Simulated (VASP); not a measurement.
OsSCl: single point with PBE

OsSCl:

```
CELL_PARAMETERS angstrom
7.15140 0.03284 -0.02029
0.01693 3.82609 -0.02764
-0.02616 -0.06913 9.26906
ATOMIC_POSITIONS crystal
S 0.83835 0.27989 0.97583
S 0.66970 0.82124 0.44425
S 0.27413 0.24531 0.56430
S 0.18608 0.72356 0.03920
Os 0.15553 0.22747 0.87456
Os 0.39264 0.72744 0.36918
Os 0.62457 0.15853 0.62334
Os 0.82056 0.75451 0.14817
Cl 0.53419 0.25264 0.16832
Cl 0.96737 0.80015 0.68955
Cl 0.02011 0.25314 0.31681
Cl 0.49478 0.72950 0.82141
```

The cell was built by a generator and needn't be a form met in nature.

```yaml
Program: VASP 6.6.1
Task: single point
Functional: PBE
Potentials_or_basis: VASP PAW PBE potentials, release 64 (S, Os, Cl)
Cutoff: 520 eV
k_mesh: 3 × 5 × 2, shifted
Occupations: fermi-dirac, width 0.1 eV
Spin: no spin polarisation
```

| Property | Result |
| --- | --- |
| Pressure | -11.7 GPa |
| Largest force | 3.761 eV/Å |
| Band gap on the k mesh | none (metal or under the smearing width) |

Forces in eV/Å, atoms in the order of the input:
```
S    1.390 -0.396  0.922
S    0.291 -1.355  0.344
S    3.319  0.013 -1.770
S   -1.504  0.306 -1.505
Os  -2.135 -0.226  2.262
Os  -1.067 -0.533  1.219
Os  -1.895  0.413  0.678
Os   2.658  0.125 -1.975
Cl  -0.690  0.195  1.338
Cl  -0.024  0.664  0.746
Cl  -0.901  0.152 -1.020
Cl   0.559  0.641 -1.239
```

Stress tensor (GPa, compression positive):
```
 -7.98   1.25   3.13
  1.25 -16.27   1.15
  3.13   1.15 -10.77
```

Levels at points of the mesh, in eV from the Fermi level:
```csv
k point,band 40,band 41,band 42,band 43,band 44,band 45
"(0.50, 0.00, 0.00)",-0.47,-0.27,-0.18,-0.01,0.24,0.61
"(0.50, 0.00, 0.50)",-0.46,-0.30,-0.09,-0.06,0.24,0.55
```

It took 10 min on 1 thread of Intel(R) Xeon(R) Platinum 8375C CPU @ 2.90GHz (Ice Lake), on a shared host, peak memory 0.42 GiB.

Caveat: forces of over 1 eV/Å show positions far from the minimum, so gaps and moduli don't describe the material at rest. The run has no spin-orbit coupling, so splittings on Os are missing.
